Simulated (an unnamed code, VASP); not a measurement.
## CsAgMoO4 in two plane-wave programs

Wanted: the spread between two codes on one cell, functional and k mesh. The cell is generated by rule, not measured, and may not be a known phase. The cell is taken from a series of runs on this material, whose earlier steps may have relaxed, scaled, displaced or heated it; both programs get it as it stands.

Program: the unnamed code. Level of theory: plane waves, with VASP 6.6.1 beside it; LDA. Results are calculated unless marked as measured.

The structure was built from a prototype and need not be the compound's stable phase.

## (1) Starting point

It takes space group F-43m (No. 216, cubic). The conventional cell has a = 9.132 Å, b = 9.132 Å, c = 9.132 Å, α = 90.00°, β = 90.00°, γ = 90.00°. Cs has 12 O at 3.83 Å nearest. Nearest to Ag lie 4 O at 2.19 Å. Nearest to Mo lie 4 O at 1.77 Å. Nearest to O lie 1 Mo at 1.77 Å and 1 Ag at 2.19 Å and 3 Cs at 3.83 Å. Farther neighbours and most contacts between anions are not listed.

Coordinates:

```cif
data_structure
_symmetry_space_group_name_H-M 'F-43m'
_symmetry_Int_Tables_number 216
_cell_length_a 9.1317
_cell_length_b 9.1317
_cell_length_c 9.1317
_cell_angle_alpha 90.000
_cell_angle_beta 90.000
_cell_angle_gamma 90.000
_cell_volume 761.47
loop_
_atom_site_label
_atom_site_type_symbol
_atom_site_symmetry_multiplicity
_atom_site_Wyckoff_symbol
_atom_site_fract_x
_atom_site_fract_y
_atom_site_fract_z
_atom_site_occupancy
Cs1 Cs 4 c 0.25000 0.25000 0.25000 1
Ag1 Ag 4 b 0.50000 0.00000 0.00000 1
Mo1 Mo 4 d 0.25000 0.25000 0.75000 1
O1 O 16 e 0.86173 0.36173 0.13827 1
```

## (2) VASP: relaxation of cell and atoms, LDA

The relaxed volume is the usual yardstick between codes: in a stiff, nearly cubic crystal its relative difference is about their pressure difference at one cell divided by the bulk modulus.

Lines of VASP's logs that name or quote its potential files are left out.

INCAR

```
SYSTEM = CsAgMoO4
  PREC = Accurate
  ENCUT = 600
  EDIFF = 1E-7
  ISMEAR = 0
  SIGMA = 0.01
  LREAL = .False.
  LASPH = .True.
  NELM = 60
  ALGO = Normal
  ISIF = 3
  LWAVE = .False.
  LCHARG = .False.
  IBRION = 2
  NSW = 80
  EDIFFG = -0.001
```

POSCAR

```
CsAgMoO4
1.0
    0.0000000000      4.5658373152      4.5658373152
    4.5658373152      0.0000000000      4.5658373152
    4.5658373152      4.5658373152      0.0000000000
Cs Ag Mo O
1 1 1 4
Direct
    0.7500000000      0.7500000000      0.7500000000
    0.5000000000      0.5000000000      0.5000000000
    0.2500000000      0.2500000000      0.2500000000
    0.9148221686      0.3617259438      0.3617259438
    0.3617259438      0.3617259438      0.9148221686
    0.3617259438      0.9148221686      0.3617259438
    0.3617259438      0.3617259438      0.3617259438
```

KPOINTS

```
Automatic mesh
0
Gamma
  4 4 4
  0 0 0
```

PAW data sets: Cs_sv, Ag, Mo_sv and O (LDA family, release 64).

Launch:

```console
$ mpirun -np 1 vasp_std > vasp.out
```

Numbers of over 12 decimals in the logs are rounded to 6 here.

The program printed:

```text
[banner, memory and clock lines left out]
POSCAR found type information on POSCAR CsAgMoO
 POSCAR found :  4 types and       7 ions
 LDA part: xc-table for (Slater(with rela. corr.)+CA(PZ))
 , standard interpolation
 POSCAR, INCAR and KPOINTS ok, starting setup
 FFT: planning ... GRIDC
 FFT: planning ... GRID_SOFT
 FFT: planning ... GRID
 WAVECAR not read
 entering main loop
N       E                     dE             d eps       ncg     rms          rms(c)
DAV:   1     0.517181971138E+03    0.51718E+03   -0.32182E+04   608   0.170E+03
DAV:   2    -0.157687295916E+02   -0.53295E+03   -0.52582E+03   680   0.376E+02
DAV:   3    -0.602673969990E+02   -0.44499E+02   -0.44292E+02   682   0.112E+02
DAV:   4    -0.611056140751E+02   -0.83822E+00   -0.83661E+00   688   0.156E+01
DAV:   5    -0.611253552585E+02   -0.19741E-01   -0.19722E-01   688   0.211E+00    0.645E+01
DAV:   6    -0.523354445871E+02    0.87899E+01   -0.83422E+01   638   0.576E+01    0.128E+01
DAV:   7    -0.509100069853E+02    0.14254E+01   -0.25588E+01   640   0.336E+01    0.195E+01
DAV:   8    -0.504101041363E+02    0.49990E+00   -0.18214E+00   592   0.972E+00    0.592E+00
DAV:   9    -0.503184361154E+02    0.91668E-01   -0.47147E-01   776   0.454E+00    0.122E+00
DAV:  10    -0.503185903184E+02   -0.15420E-03   -0.34074E-02   632   0.131E+00    0.386E-01
DAV:  11    -0.503203003773E+02   -0.17101E-02   -0.29700E-03   624   0.377E-01    0.166E-01
DAV:  12    -0.503213203681E+02   -0.10200E-02   -0.13959E-03   644   0.164E-01    0.910E-02
DAV:  13    -0.503215465272E+02   -0.22616E-03   -0.11695E-04   600   0.622E-02    0.653E-02
DAV:  14    -0.503215720123E+02   -0.25485E-04   -0.11034E-04   652   0.554E-02    0.297E-02
DAV:  15    -0.503215740201E+02   -0.20078E-05   -0.93165E-06   622   0.205E-02    0.184E-02
DAV:  16    -0.503215739513E+02    0.68780E-07   -0.11369E-06   656   0.775E-03    0.271E-03
DAV:  17    -0.503215740493E+02   -0.98011E-07   -0.10275E-06   618   0.538E-03    0.174E-03
DAV:  18    -0.503215740368E+02    0.12521E-07   -0.58062E-08   408   0.161E-03
   1 F= -.50321574E+02 E0= -.50321574E+02  d E =-.503216E+02
[... from here on, the cycles between the ionic steps are left out ...]
   2 F= -.50351373E+02 E0= -.50351373E+02  d E =-.297990E-01
   3 F= -.50356948E+02 E0= -.50356948E+02  d E =-.353738E-01
   4 F= -.50379534E+02 E0= -.50379534E+02  d E =-.225859E-01
   5 F= -.50379720E+02 E0= -.50379720E+02  d E =-.227722E-01
   6 F= -.50379711E+02 E0= -.50379711E+02  d E =-.227631E-01
   7 F= -.50379798E+02 E0= -.50379798E+02  d E =-.869207E-04
   8 F= -.50379808E+02 E0= -.50379808E+02  d E =-.968209E-04
   9 F= -.50379808E+02 E0= -.50379808E+02  d E =-.967378E-04
  10 F= -.50379814E+02 E0= -.50379814E+02  d E =-.639679E-05
       N       E                     dE             d eps       ncg     rms          rms(c)
DAV:   1    -0.503798151869E+02   -0.10764E-05   -0.62616E-05   548   0.541E-02    0.825E-03
DAV:   2    -0.503798142711E+02    0.91577E-06   -0.33865E-06   632   0.131E-02    0.455E-03
DAV:   3    -0.503798142008E+02    0.70291E-07   -0.28035E-07   534   0.271E-03
  11 F= -.50379814E+02 E0= -.50379814E+02  d E =-.651253E-05
[... lines that VASP prints between these steps are left out, but for these:]
 ZBRENT: interpolating
 ZBRENT: accuracy reached
 ZBRENT: interpolating
 reached required accuracy - stopping structural energy minimisation
```

Parts of OUTCAR (step 2):

```text
 ion  position               nearest neighbor table
   1  0.750  0.750  0.750-
   2  0.500  0.500  0.500-   7 2.19   5 2.19   6 2.19   4 2.19
   3  0.250  0.250  0.250-   4 1.77   5 1.77   6 1.77   7 1.77
   4  0.915  0.362  0.362-   3 1.77   2 2.19
   5  0.362  0.362  0.915-   3 1.77   2 2.19
   6  0.362  0.915  0.362-   3 1.77   2 2.19
   7  0.362  0.362  0.362-   3 1.77   2 2.19

----------------------------------------------------------------------------------------

  volume of cell :     190.3668

  direct lattice vectors                    reciprocal lattice vectors
     0.000000000  4.565837315  4.565837315    -0.109508939  0.109508939  0.109508939
     4.565837315  0.000000000  4.565837315     0.109508939 -0.109508939  0.109508939
     4.565837315  4.565837315  0.000000000     0.109508939  0.109508939 -0.109508939

 Following reciprocal coordinates:
            Coordinates               Weight
  0.000000  0.000000  0.000000      1.000000
  0.250000  0.000000  0.000000      8.000000
  0.500000  0.000000  0.000000      4.000000
  0.250000  0.250000  0.000000      6.000000
  0.500000  0.250000  0.000000     24.000000
 -0.250000  0.250000  0.000000     12.000000
  0.500000  0.500000  0.000000      3.000000
 -0.250000  0.500000  0.250000      6.000000
   k-points           NKPTS =      8   k-points in BZ     NKDIM =      8   number of bands    NBANDS=     34
   number of dos      NEDOS =    301   number of ions     NIONS =      7
   total plane-waves  NPLWV = 157464
   dimension x,y,z NGX =    54 NGY =   54 NGZ =   54
   dimension x,y,z NGXF=   108 NGYF=  108 NGZF=  108
   ions per type =               1   1   1   4
[...]
k-point     3 :       0.5000    0.0000    0.0000
  band No.  band energies     occupation
      1     -60.9373      2.00000
      2     -35.5219      2.00000
      3     -35.5218      2.00000
      4     -35.5218      2.00000
      5     -20.7793      2.00000
      6     -16.9486      2.00000
      7     -16.5463      2.00000
      8     -16.4857      2.00000
      9     -16.4857      2.00000
     10      -7.5979      2.00000
     11      -7.5979      2.00000
     12      -7.5743      2.00000
     13      -5.2418      2.00000
     14      -5.1320      2.00000
     15      -5.1320      2.00000
     16      -4.3067      2.00000
     17      -4.2727      2.00000
     18      -4.2727      2.00000
     19      -2.9914      2.00000
     20      -2.9914      2.00000
     21      -2.9377      2.00000
     22      -2.0614      2.00000
     23      -2.0614      2.00000
     24      -1.4887      2.00000
     25      -1.1524      2.00000
     26      -1.1524      2.00000
     27      -0.1141      2.00000
     28      -0.1141      2.00000
     29       0.0767      2.00000
     30       3.6753      0.00000
     31       3.6753      0.00000
     32       3.8344      0.00000
     33       4.4492      0.00000
     34       5.2458      0.00000

 k-point     4 :       0.2500    0.2500    0.0000
  band No.  band energies     occupation
      1     -60.9373      2.00000
      2     -35.5219      2.00000
      3     -35.5218      2.00000
      4     -35.5218      2.00000
      5     -20.7802      2.00000
      6     -16.9667      2.00000
      7     -16.5254      2.00000
      8     -16.4859      2.00000
      9     -16.4859      2.00000
     10      -7.5918      2.00000
     11      -7.5852      2.00000
     12      -7.5852      2.00000
     13      -5.2372      2.00000
     14      -5.1108      2.00000
     15      -5.1108      2.00000
     16      -4.4300      2.00000
     17      -4.3829      2.00000
     18      -4.3068      2.00000
     19      -2.9069      2.00000
     20      -2.6769      2.00000
     21      -2.6769      2.00000
     22      -2.3582      2.00000
     23      -1.7116      2.00000
     24      -1.7116      2.00000
     25      -1.1732      2.00000
     26      -0.7007      2.00000
     27      -0.5795      2.00000
     28      -0.3016      2.00000
     29      -0.3016      2.00000
     30       3.2317      0.00000
     31       3.7237      0.00000
     32       3.7404      0.00000
     33       4.7115      0.00000
     34       5.4777      0.00000

 k-point     5 :       0.5000    0.2500    0.0000
  band No.  band energies     occupation
      1     -60.9373      2.00000
      2     -35.5219      2.00000
      3     -35.5218      2.00000
      4     -35.5218      2.00000
      5     -20.7791      2.00000
      6     -16.9356      2.00000
      7     -16.5606      2.00000
      8     -16.4857      2.00000
      9     -16.4853      2.00000
     10      -7.6035      2.00000
     11      -7.5940      2.00000
     12      -7.5839      2.00000
     13      -5.2335      2.00000
     14      -5.1053      2.00000
     15      -5.1023      2.00000
     16      -4.3911      2.00000
     17      -4.2585      2.00000
     18      -4.2430      2.00000
     19      -3.1566      2.00000
     20      -2.9542      2.00000
     21      -2.7030      2.00000
     22      -2.4056      2.00000
     23      -2.1019      2.00000
     24      -1.7560      2.00000
     25      -0.9535      2.00000
     26      -0.6015      2.00000
     27      -0.2236      2.00000
     28      -0.0594      2.00000
     29       0.0580      2.00000
     30       3.4896      0.00000
     31       3.7028      0.00000
     32       4.0256      0.00000
     33       4.5275      0.00000
     34       5.1161      0.00000

------------------------ aborting loop because EDIFF is reached ----------------------------------------

  FORCE on cell =-STRESS in cart. coord.  units (eV):
  Direction    XX          YY          ZZ          XY          YZ          ZX
  --------------------------------------------------------------------------------------
  augment   143.13101   143.13101   143.13101    -0.00005    -0.00005    -0.00005
  -------------------------------------------------------------------------------------
  Total        0.0036718      0.0036718      0.0036718      0.0000000      0.0000000      0.0000000
  in kB        0.0324356      0.0324356      0.0324356      0.0000000      0.0000000      0.0000000
  external PRESSURE =       0.0324356 kB  Pullay stress =       0.0000000 kB

 VOLUME and BASIS-vectors are now :
 -----------------------------------------------------------------------------
  energy-cutoff  :      600.00
  volume of cell :      181.37
      direct lattice vectors                 reciprocal lattice vectors
     0.000000000  4.492758684  4.492758684    -0.111290197  0.111290197  0.111290197
     4.492758684  0.000000000  4.492758684     0.111290197 -0.111290197  0.111290197
     4.492758684  4.492758684 -0.000000000     0.111290197  0.111290197 -0.111290197

 POSITION                                       TOTAL-FORCE (eV/Angst)
 -----------------------------------------------------------------------------------
      6.73914      6.73914      6.73914         0.000000      0.000000      0.000000
      4.49276      4.49276      4.49276         0.000000      0.000000      0.000000
      2.24638      2.24638      2.24638         0.000000      0.000000      0.000000
      3.26309      5.72242      5.72242         0.000184     -0.000184     -0.000184
      5.72242      5.72242      3.26309        -0.000184     -0.000184      0.000184
      5.72242      3.26309      5.72242        -0.000184      0.000184     -0.000184
      3.26309      3.26309      3.26309         0.000184      0.000184      0.000184
 -----------------------------------------------------------------------------------
    total drift:                                0.000001      0.000001      0.000001

  FREE ENERGIE OF THE ION-ELECTRON SYSTEM (eV)
  ---------------------------------------------------
  free  energy   TOTEN  =       -50.3798142008 eV

  energy  without entropy=      -50.3798142008  energy(sigma->0) =      -50.37981420

 reached required accuracy - stopping structural energy minimisation

[... 3 further parts left out ...]
```

This run has no spin polarisation, so a moment on Mo, if there is one, isn't seen.

(Continued in part 2 of 2.)

[Lines on the potential files, build, host, timing and source positions are cut from VASP's logs without a mark.]

[Logs are printed without paths, hosts, clocks, repeated set-up lines and the standing remarks that a program may print on its own settings, such as how far it seeks lower states.]

[Hosts, paths, dates, database ids (printed as entryN), source tags and the programs' standing remarks are cut or masked in the printed files.]

[VASP runs that did not converge can be left out without a line of their own.]
